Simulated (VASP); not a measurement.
Method: AM05 GGA, VASP's PBE PAW potentials (set 64) (plane waves; VASP).

A VASP calculation is set up with these files.

File KPOINTS:
```
k-points along high-symmetry lines
15
Line-mode
Reciprocal
  0.000000   0.000000   0.000000 ! GAMMA
  0.500000   0.000000   0.500000 ! X

  0.500000   0.000000   0.500000 ! X
  0.625000   0.250000   0.625000 ! U

  0.375000   0.375000   0.750000 ! K
  0.000000   0.000000   0.000000 ! GAMMA

  0.000000   0.000000   0.000000 ! GAMMA
  0.500000   0.500000   0.500000 ! L

  0.500000   0.500000   0.500000 ! L
  0.500000   0.250000   0.750000 ! W

  0.500000   0.250000   0.750000 ! W
  0.500000   0.000000   0.500000 ! X
```

INCAR:
```
PREC = Accurate
ALGO = Normal   ! blocked Davidson
ISMEAR = 0
ENCUT = 520   ! plane-wave cut-off (eV)
LASPH = .TRUE.
GGA = AM   ! AM05
LWAVE = .FALSE.
ICHARG = 11
LCHARG = .FALSE.
LMAXMIX = 4   ! l cut-off of mixed one-centre charges
NELM = 100
SYSTEM = VN
LREAL = .FALSE.
LORBIT = 11   ! lm-projected
SIGMA = 0.05   ! width (eV)
EDIFF = 1E-7   ! SCF stop (eV)
```

**POSCAR**
```
VN
1
    0.0000000000     2.0349283914     2.0349283914
    2.0349283914     0.0000000000     2.0349283914
    2.0349283914     2.0349283914     0.0000000000
V N
1 1
Direct
  0.0000000000   0.0000000000   0.0000000000
  0.5000000000   0.5000000000   0.5000000000
```

POTCAR, in this order: V_sv N (PBE.64 set). Program: vasp_std. Read from the step before: CHGCAR.

Output

### OSZICAR
```
       N       E                     dE             d eps       ncg     rms          rms(c)
DAV:   1     0.139202065537E+03    0.13920E+03   -0.10395E+04  2345   0.160E+03
DAV:   2    -0.128186150660E+02   -0.15202E+03   -0.14599E+03  2580   0.416E+02
DAV:   3    -0.180299943552E+02   -0.52114E+01   -0.51357E+01  2498   0.797E+01
DAV:   4    -0.181244523278E+02   -0.94458E-01   -0.86916E-01  2461   0.823E+00
DAV:   5    -0.181311419038E+02   -0.66896E-02   -0.66832E-02  2510   0.895E-01
DAV:   6    -0.181311820333E+02   -0.40129E-04   -0.40130E-04  2519   0.108E-01
DAV:   7    -0.181311823910E+02   -0.35768E-06   -0.35769E-06  2444   0.138E-02
DAV:   8    -0.181311823977E+02   -0.67002E-08   -0.78055E-08  1537   0.208E-03
   1 F= -.18131182E+02 E0= -.18129411E+02  d E =-.354358E-02
```

OUTCAR:
```
 val. band max:       11.8606910675   @ k =   0.1071   0.1071   0.2143

 cond. band min:      11.8771627529   @ k =   0.2500   0.2500   0.2500



 k-point     1 :       0.0000    0.0000    0.0000
  band No.  band energies     occupation
      1     -52.6356      2.00000
      2     -26.4327      2.00000
      3     -26.4327      2.00000
      4     -26.4327      2.00000
      5      -5.7686      2.00000
      6      10.1323      2.00000
      7      10.1323      2.00000
      8      10.1323      2.00000
      9      10.7765      2.00000
     10      10.7765      2.00000
     11      10.7765      2.00000
     12      11.8797      0.91524
     13      11.8797      0.91522

 k-point     2 :       0.0357    0.0000    0.0357
  band No.  band energies     occupation
      1     -52.6340      2.00000
      2     -26.4399      2.00000
      3     -26.4351      2.00000
      4     -26.4351      2.00000
      5      -5.7311      2.00000
      6       9.6916      2.00000
      7       9.9260      2.00000
      8       9.9260      2.00000
      9      10.7378      2.00000
     10      11.0179      2.00000
     11      11.0179      2.00000
     12      11.8919      0.65206
     13      12.2878      0.00000

 k-point     3 :       0.0714    0.0000    0.0714
  band No.  band energies     occupation
      1     -52.6296      2.00000
      2     -26.4608      2.00000
      3     -26.4422      2.00000
      4     -26.4422      2.00000
      5      -5.6212      2.00000
      6       8.8685      2.00000
      7       9.5954      2.00000
      8       9.5954      2.00000
      9      10.6253      2.00000
     10      11.4505      2.00000
     11      11.4505      2.00000
     12      11.9279      0.14153
     13      13.0114      0.00000

 k-point     4 :       0.1071    0.0000    0.1071
  band No.  band energies     occupation
      1     -52.6225      2.00000
      2     -26.4940      2.00000
      3     -26.4535      2.00000
      4     -26.4535      2.00000
...
```

The density is held fixed in this step, so its total energy and stress have no physical meaning.

The compound is VN in the rock salt structure, which distorts at low temperature. It was relaxed first. The run is not spin-polarised, so no magnetic state was tried. VASP warned that the highest band is occupied, so more bands are needed.
